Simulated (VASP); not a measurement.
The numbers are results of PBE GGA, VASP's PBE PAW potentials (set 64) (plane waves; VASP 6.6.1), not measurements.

Input for VASP

### POSCAR
```
InZn35O36
1.0
  4.9323206973  -8.5430314063   0.0000000000
  4.9323206973   8.5430314063   0.0000000000
  0.0000000000   0.0000000000  10.5847754337
Zn O In
35 36 1
Cartesian
  1.6404308245  -0.9508828565   2.6513189030
  1.6257283480   0.9384807276   0.0017729266
  1.6413853721  -0.9519928688   7.9486470712
  1.6045505378   0.9393978537   5.3079229272
  3.2628326097   1.9129290826   2.5778401836
  3.2878675292   3.8184757867   0.0016747835
  3.2494852483   1.9210627072   8.0004353385
  3.2746567191   3.8372276167   5.3076247318
  4.9320528037   4.7490667241   2.6514494482
  4.9326776632   6.6437419662   0.0130883786
  4.9337775519   4.7488812369   7.9489383430
  4.9324855350   6.6433531344   5.3034043871
  3.2896232297  -3.7976072788   2.6518601682
  3.2712664875  -1.9091470621   0.0063480042
  3.2958301760  -3.8012992890   7.9512373827
  3.2634711529  -1.9235998466   5.3076092791
  4.9317230884  -0.9735002101   2.5851157719
  4.9336042642   0.9491260846  10.5821329794
  4.9325972555  -0.9958450179   8.0006755663
  6.5981864619   1.9094967233   2.5845231663
  6.5773670494   3.8168762040   0.0068036544
  6.6173495927   1.9201398035   8.0009353897
  6.5868993540   3.8298948885   5.3076971042
  4.9330121559  -6.6440574099   2.6520385502
  4.9324734380  -4.7462987238   0.0152426736
  4.9330113564  -6.6366652760   7.9503950007
  4.9319264155  -4.7466939048   5.2860991493
  6.5764116515  -3.7967915773   2.6517087371
  6.5936567251  -1.9090996141   0.0063830292
  6.5699285189  -3.8005508896   7.9494378534
  6.5995384613  -1.9200972003   5.3083243929
  8.2243759128  -0.9518498072   2.6516124865
  8.2388811848   0.9391048029   0.0061536434
  8.2244926608  -0.9522394941   7.9513308145
  8.2528413891   0.9386260437   5.3093803777
  1.6383869261  -0.9524010881   4.6612146374
  1.6277558908   0.9369183131   1.9985382545
  1.6403417700  -0.9530696888   9.9417950298
  1.6413930448   0.9494023756   7.3081734004
  3.1221546851   1.9946210311   4.5698661212
  3.2906768627   3.8170576366   1.9983475433
  3.2772365537   1.9046505964   9.9959792881
  3.2866693600   3.7996942909   7.3081556529
  4.9324622559   4.7508446289   4.6611460650
  4.9326149522   6.6436646611   2.0166758833
  4.9337439535   4.7502604709   9.9419693219
  4.9325720558   6.6437727971   7.2986017594
  3.2905385742  -3.7988777958   4.6525635046
  3.2712258373  -1.9052126801   2.0032868843
  3.2933116344  -3.7999120716   9.9444869859
  3.2877817759  -1.9023466511   7.3080310849
  4.9314448409  -1.1163148649   4.5793976437
  4.9308025463   0.9504927629   2.0191267457
  4.9323749075  -0.9625382108   9.9966004228
  4.9340946844   0.9482634016   7.5331087008
  6.7229311489   1.9812055791   4.5790445748
  6.5743960089   3.8138134674   2.0039334807
  6.5889406744   1.9046954174   9.9966213870
  6.5801807677   3.7984891092   7.3080509112
  4.9272721573  -6.6415183945   4.6521764892
  4.9331945965  -4.7463296718   2.0187257182
  4.9320151262  -6.6390329089   9.9429950618
  4.9327767007  -4.7463966662   7.2879260640
  6.5698029070  -3.7939584877   4.6518570217
  6.5929544465  -1.9039784512   2.0030044952
  6.5708415591  -3.7992993312   9.9423781303
  6.5783041953  -1.9008728611   7.3084579657
  8.2260709507  -0.9526045592   4.6614085293
  8.2352696326   0.9379177290   2.0031326133
  8.2250021572  -0.9523579544   9.9442154166
  8.2248316380   0.9485468261   7.3089992076
  4.9167738360   0.9589904146   5.3108660568
```

INCAR:
```
# general
SYSTEM    =InZn35O36
PREC      =Normal
ENCUT     =400
LREAL     =Auto
LASPH     =.TRUE.
ISYM      =0
NELECT    =641.0

# electronic loop
EDIFF     =1E-6
NELM      =100
NELMIN    =4
ALGO      =Fast
LMAXMIX   =4

# smearing
ISMEAR    =0
SIGMA     =0.05

# functional
GGA       =PE

# spin
ISPIN     =2
MAGMOM    =72*0.0139
NUPDOWN   =1

# output
LWAVE     =.TRUE.
LCHARG    =.FALSE.
LORBIT    =11

# other
LHYPERFINE=.TRUE.
```

KPOINTS:
```
Automatic mesh
0
Gamma
1 1 1
0 0 0
```

POTCAR, in this order: Zn O In (PBE.64 set). Program: vasp_gam. Read from the step before: WAVECAR.

The run wrote:

**OUTCAR**
```
 ion  position               nearest neighbor table
   1  0.222  0.111  0.250-  37 2.00  49 2.00  45 2.00  36 2.01
   2  0.110  0.220  0.000-  37 2.00  62 2.00  38 2.00  42 2.00
   3  0.222  0.111  0.751-  38 1.99  47 2.00  51 2.01  39 2.01
   4  0.108  0.218  0.501-  60 1.99  40 1.99  36 2.00  39 2.00  72 3.31
   5  0.219  0.443  0.244-  37 1.99  41 1.99  40 2.00  53 2.01  72 3.33
   6  0.110  0.557  0.000-  41 2.00  66 2.00  46 2.00  42 2.00
   7  0.217  0.442  0.756-  42 2.00  55 2.00  39 2.00  43 2.00  72 3.31
   8  0.107  0.557  0.501-  64 1.99  40 1.99  44 2.00  43 2.00  72 3.31
   9  0.222  0.778  0.250-  41 2.00  57 2.00  45 2.00  44 2.01
  10  0.111  0.889  0.001-  70 2.00  45 2.00  38 2.00  46 2.00
  11  0.222  0.778  0.751-  46 1.99  47 2.00  43 2.01  59 2.01
  12  0.111  0.889  0.501-  47 2.00  36 2.00  44 2.00  68 2.00
  13  0.556  0.111  0.251-  57 2.00  49 2.00  61 2.00  48 2.00
  14  0.443  0.220  0.001-  49 2.00  50 2.00  38 2.00  54 2.00
  15  0.557  0.112  0.751-  50 1.99  63 2.00  59 2.00  51 2.00
  16  0.443  0.218  0.501-  48 1.99  52 1.99  36 2.00  51 2.00  72 3.32
  17  0.557  0.443  0.244-  49 1.99  65 1.99  52 2.00  53 2.01  72 3.34
  18  0.445  0.556  1.000-  58 2.00  54 2.00  42 2.00  53 2.02
  19  0.558  0.442  0.756-  54 2.00  55 2.00  67 2.00  51 2.00  72 3.33
  20  0.557  0.781  0.244-  69 1.99  57 1.99  56 2.00  53 2.00  72 3.34
  21  0.443  0.890  0.001-  57 2.00  50 2.00  46 2.00  58 2.00
  22  0.558  0.783  0.756-  58 2.00  55 2.00  71 2.00  59 2.00  72 3.32
  23  0.444  0.892  0.501-  48 1.99  56 1.99  59 2.00  44 2.00  72 3.32
  24  0.889  0.111  0.251-  37 2.00  60 2.00  69 2.00  61 2.00
  25  0.778  0.222  0.001-  50 2.00  66 2.00  61 2.00  62 2.00
  26  0.888  0.112  0.751-  62 1.99  63 2.00  71 2.01  39 2.01
  27  0.778  0.222  0.499-  60 2.00  64 2.00  48 2.00  63 2.00
  28  0.889  0.444  0.251-  64 2.00  41 2.00  61 2.00  65 2.00
  29  0.780  0.557  0.001-  65 2.00  66 2.00  70 2.00  54 2.00
  30  0.888  0.444  0.751-  66 1.99  63 2.00  43 2.00  67 2.00
  31  0.781  0.557  0.502-  64 1.99  52 1.99  68 2.00  67 2.00  72 3.33
  32  0.889  0.778  0.251-  65 2.00  69 2.00  45 2.00  68 2.01
  33  0.780  0.890  0.001-  69 2.00  62 2.00  70 2.00  58 2.00
  34  0.889  0.778  0.751-  70 1.99  47 2.00  67 2.01  71 2.01
  35  0.782  0.892  0.502-  60 1.99  56 1.99  68 2.00  71 2.00  72 3.34
  36  0.222  0.110  0.440-  12 2.00   4 2.00  16 2.00   1 2.01
  37  0.110  0.220  0.189-   5 1.99   2 2.00   1 2.00  24 2.00
  38  0.222  0.111  0.939-   3 1.99   2 2.00  14 2.00  10 2.00
  39  0.111  0.222  0.690-   4 2.00   7 2.00  26 2.01   3 2.01
  40  0.200  0.433  0.432-   4 1.99   8 1.99   5 2.00  72 2.20
  41  0.110  0.557  0.189-   5 1.99   6 2.00   9 2.00  28 2.00
  42  0.221  0.444  0.944-   7 2.00  18 2.00   2 2.00   6 2.00
  43  0.111  0.556  0.690-   8 2.00   7 2.00  30 2.00  11 2.01
  44  0.222  0.778  0.440-  12 2.00   8 2.00  23 2.00   9 2.01
  45  0.111  0.889  0.191-  32 2.00   9 2.00   1 2.00  10 2.00
  46  0.222  0.778  0.939-  11 1.99   6 2.00  21 2.00  10 2.00
  47  0.111  0.889  0.690-  12 2.00   3 2.00  11 2.00  34 2.00
  48  0.556  0.111  0.440-  23 1.99  16 1.99  27 2.00  13 2.00
  49  0.443  0.220  0.189-  17 1.99  14 2.00   1 2.00  13 2.00
  50  0.556  0.111  0.940-  15 1.99  21 2.00  14 2.00  25 2.00
  51  0.445  0.222  0.690-  16 2.00  19 2.00  15 2.00   3 2.01
  52  0.565  0.435  0.433-  31 1.99  16 1.99  17 2.00  72 2.20
  53  0.444  0.555  0.191-  20 2.00   5 2.01  17 2.01  18 2.02
  54  0.556  0.444  0.944-  19 2.00  18 2.00  14 2.00  29 2.00
  55  0.445  0.556  0.712-  22 2.00  19 2.00   7 2.00  72 2.22
  56  0.566  0.797  0.433-  35 1.99  23 1.99  20 2.00  72 2.20
  57  0.443  0.890  0.189-  20 1.99  21 2.00   9 2.00  13 2.00
  58  0.556  0.779  0.944-  22 2.00  18 2.00  33 2.00  21 2.00
  59  0.445  0.889  0.690-  23 2.00  22 2.00  15 2.00  11 2.01
  60  0.888  0.111  0.440-  35 1.99   4 1.99  27 2.00  24 2.00
  61  0.778  0.222  0.191-  13 2.00  28 2.00  24 2.00  25 2.00
  62  0.889  0.111  0.939-  26 1.99   2 2.00  33 2.00  25 2.00
  63  0.778  0.222  0.689-  27 2.00  26 2.00  30 2.00  15 2.00
  64  0.888  0.444  0.439-   8 1.99  31 1.99  27 2.00  28 2.00
  65  0.780  0.557  0.189-  17 1.99  29 2.00  32 2.00  28 2.00
  66  0.888  0.444  0.939-  30 1.99   6 2.00  29 2.00  25 2.00
  67  0.778  0.556  0.690-  31 2.00  19 2.00  30 2.00  34 2.01
  68  0.890  0.778  0.440-  12 2.00  35 2.00  31 2.00  32 2.01
  69  0.780  0.890  0.189-  20 1.99  33 2.00  32 2.00  24 2.00
  70  0.890  0.778  0.939-  34 1.99  29 2.00  33 2.00  10 2.00
  71  0.778  0.889  0.691-  35 2.00  22 2.00  26 2.01  34 2.01
  72  0.442  0.555  0.502-  52 2.20  40 2.20  56 2.20  55 2.22   7 3.31   4 3.31   8 3.31  23 3.32
                            16 3.32  22 3.32  19 3.33   5 3.33  31 3.33  35 3.34  20 3.34  17 3.34
 Subroutine IBZKPT returns following result:
...
```

File OSZICAR:
```
       N       E                     dE             d eps       ncg     rms          rms(c)
DAV:   1    -0.316171345017E+03   -0.31617E+03   -0.10853E-05  1824   0.333E-02    0.489E-03
RMM:   2    -0.316171345006E+03    0.11074E-07   -0.60343E-06  1631   0.666E-03    0.320E-03
RMM:   3    -0.316171344969E+03    0.37428E-07   -0.90197E-07  1114   0.241E-03    0.148E-03
RMM:   4    -0.316171344927E+03    0.42215E-07   -0.21960E-07  1050   0.922E-04
   1 F= -.31617134E+03 E0= -.31617134E+03  d E =-.242277E-14  mag=     1.0000
```

### OUTCAR
```
------------------------ aborting loop because EDIFF is reached ----------------------------------------
  FORCE on cell =-STRESS in cart. coord.  units (eV):
  Direction    XX          YY          ZZ          XY          YZ          ZX
  --------------------------------------------------------------------------------------
  Total        7.0299453      7.4648861      6.0825786     -0.0243371     -0.0365040      0.0561672
  in kB       12.6266334     13.4078399     10.9250481     -0.0437123     -0.0655656      0.1008830
  external PRESSURE =      12.3198405 kB  Pullay stress =       0.0000000 kB
  volume of cell :      892.02
      direct lattice vectors                 reciprocal lattice vectors
     4.932320697 -8.543031406  0.000000000     0.101372159 -0.058527234  0.000000000
     4.932320697  8.543031406  0.000000000     0.101372159  0.058527234  0.000000000
     0.000000000  0.000000000 10.584775434     0.000000000  0.000000000  0.094475316
 POSITION                                       TOTAL-FORCE (eV/Angst)
 -----------------------------------------------------------------------------------
      1.64043     -0.95088      2.65132         0.004067      0.001536      0.014600
      1.62573      0.93848      0.00177         0.010282      0.001185      0.001913
      1.64139     -0.95199      7.94865        -0.002878     -0.000939     -0.008102
      1.60455      0.93940      5.30792        -0.002233      0.007716     -0.003360
      3.26283      1.91293      2.57784         0.001686      0.000100      0.000198
      3.28787      3.81848      0.00167         0.001750     -0.011246      0.001112
      3.24949      1.92106      8.00044        -0.002487      0.001664      0.006033
      3.27466      3.83723      5.30762         0.004062     -0.005291     -0.001720
      4.93205      4.74907      2.65145         0.003890     -0.005754      0.017511
      4.93268      6.64374      0.01309         0.002063     -0.000366     -0.003559
      4.93378      4.74888      7.94894         0.000701      0.002286     -0.014930
      4.93249      6.64335      5.30340        -0.003559      0.001135     -0.008724
      3.28962     -3.79761      2.65186        -0.008922      0.002455      0.018398
      3.27127     -1.90915      0.00635         0.006707      0.009193     -0.004332
      3.29583     -3.80130      7.95124         0.002887     -0.003410     -0.019360
      3.26347     -1.92360      5.30761         0.001982     -0.005282     -0.003672
      4.93172     -0.97350      2.58512         0.002126     -0.003698     -0.007357
      4.93360      0.94913     10.58213        -0.004263      0.001223      0.004402
      4.93260     -0.99585      8.00068         0.000455     -0.004469      0.010324
      6.59819      1.90950      2.58452         0.005039      0.003875      0.001929
      6.57737      3.81688      0.00680        -0.003169     -0.010340     -0.001974
      6.61735      1.92014      8.00094         0.005275      0.004311      0.007331
      6.58690      3.82989      5.30770        -0.004856     -0.005173     -0.004147
      4.93301     -6.64406      2.65204        -0.002843     -0.009424      0.018118
      4.93247     -4.74630      0.01524         0.002781     -0.001277     -0.002555
      4.93301     -6.63667      7.95040        -0.004147      0.002850     -0.019187
      4.93193     -4.74669      5.28610        -0.001289     -0.000521     -0.013340
      6.57641     -3.79679      2.65171         0.006902      0.005943      0.014740
      6.59366     -1.90910      0.00638        -0.007431      0.008020     -0.004416
      6.56993     -3.80055      7.94944        -0.005945     -0.001761     -0.016912
      6.59954     -1.92010      5.30832         0.001425     -0.001664     -0.004050
      8.22438     -0.95185      2.65161        -0.002473      0.005749      0.017077
      8.23888      0.93910      0.00615        -0.009146      0.002233     -0.001939
      8.22449     -0.95224      7.95133         0.003807      0.001174     -0.018457
      8.25284      0.93863      5.30938        -0.003780      0.004701     -0.005749
      1.63839     -0.95240      4.66121         0.001575     -0.002349     -0.002984
      1.62776      0.93692      1.99854        -0.005731     -0.002381      0.002533
      1.64034     -0.95307      9.94180         0.009094      0.005977      0.002756
      1.64139      0.94940      7.30817         0.000618     -0.000198     -0.001959
      3.12215      1.99462      4.56987         0.010244     -0.005800      0.002958
      3.29068      3.81706      1.99835        -0.001967      0.004819      0.003611
      3.27724      1.90465      9.99598         0.001256     -0.001491     -0.006212
      3.28667      3.79969      7.30816        -0.001421     -0.001476     -0.003107
      4.93246      4.75084      4.66115        -0.000762      0.000245      0.000434
      4.93261      6.64366      2.01668         0.000582      0.001666      0.010643
      4.93374      4.75026      9.94197         0.000405     -0.011535      0.002581
      4.93257      6.64377      7.29860         0.001836      0.000589     -0.003573
      3.29054     -3.79888      4.65256         0.004463      0.005791     -0.004873
      3.27123     -1.90521      2.00329        -0.003999     -0.001559      0.000661
      3.29331     -3.79991      9.94449        -0.004936      0.002827      0.000449
      3.28778     -1.90235      7.30803         0.000117      0.002537     -0.003435
      4.93144     -1.11631      4.57940         0.002530      0.014067      0.004037
      4.93080      0.95049      2.01913        -0.000018     -0.003747      0.007456
      4.93237     -0.96254      9.99660         0.000770      0.004090     -0.004639
      4.93409      0.94826      7.53311        -0.001731      0.000702      0.016324
      6.72293      1.98121      4.57904        -0.018104     -0.007538      0.007658
      6.57440      3.81381      2.00393        -0.000351      0.005979     -0.004075
      6.58894      1.90470      9.99662        -0.002769     -0.001776     -0.003542
      6.58018      3.79849      7.30805        -0.002391     -0.002582     -0.001162
      4.92727     -6.64152      4.65218         0.009052      0.002934     -0.001649
      4.93319     -4.74633      2.01873        -0.000706      0.002405      0.007599
      4.93202     -6.63903      9.94300         0.000220     -0.006845      0.001336
      4.93278     -4.74640      7.28793         0.002467      0.000900     -0.003190
      6.56980     -3.79396      4.65186        -0.000962     -0.001829     -0.001887
      6.59295     -1.90398      2.00300         0.002476     -0.003335      0.001053
      6.57084     -3.79930      9.94238         0.006327      0.003457      0.002976
      6.57830     -1.90087      7.30846        -0.001461     -0.000004     -0.003492
      8.22607     -0.95260      4.66141        -0.002871     -0.005330     -0.002080
      8.23527      0.93792      2.00313         0.004566     -0.003770     -0.003595
      8.22500     -0.95236      9.94422        -0.008396      0.005922      0.001681
      8.22483      0.94855      7.30900        -0.002796     -0.000137     -0.000150
      4.91677      0.95899      5.31087         0.004308      0.002039      0.013014
 -----------------------------------------------------------------------------------
    total drift:                               -0.032297      0.019926      0.070786
  FREE ENERGIE OF THE ION-ELECTRON SYSTEM (eV)
  ---------------------------------------------------
  free  energy   TOTEN  =      -316.1713449266 eV

  energy  without entropy=     -316.1713449266  energy(sigma->0) =     -316.17134493

 total charge

# of ion       s       p       d       tot
------------------------------------------
    1        0.460   0.460   9.893  10.813
    2        0.463   0.464   9.894  10.820
    3        0.459   0.459   9.893  10.810
    4        0.463   0.471   9.894  10.828
    5        0.459   0.467   9.895  10.821
    6        0.463   0.464   9.894  10.820
    7        0.461   0.464   9.892  10.816
    8        0.463   0.471   9.894  10.828
    9        0.460   0.460   9.893  10.813
   10        0.462   0.457   9.891  10.810
   11        0.459   0.459   9.893  10.810
   12        0.461   0.467   9.894  10.822
...
```
(Selected blocks of OUTCAR.)

At this cut-off the stress carries a Pulay error, which pulls relaxed volumes low. The cell is charged, with a uniform compensating background.  The supercell is sampled at Γ alone, which is coarse: total energies, pressure and levels can be off, energies of defects by several tenths of an eV.

The cell is a supercell with a defect, built from ZnO (wurtzite): In_Zn, charge -2. In on a Zn site is a donor, with a closed shell at charge +1. Here three more electrons fill levels above the valence band, so -2 is the charge set for the cell, not evidence of a stable charge state of the defect.
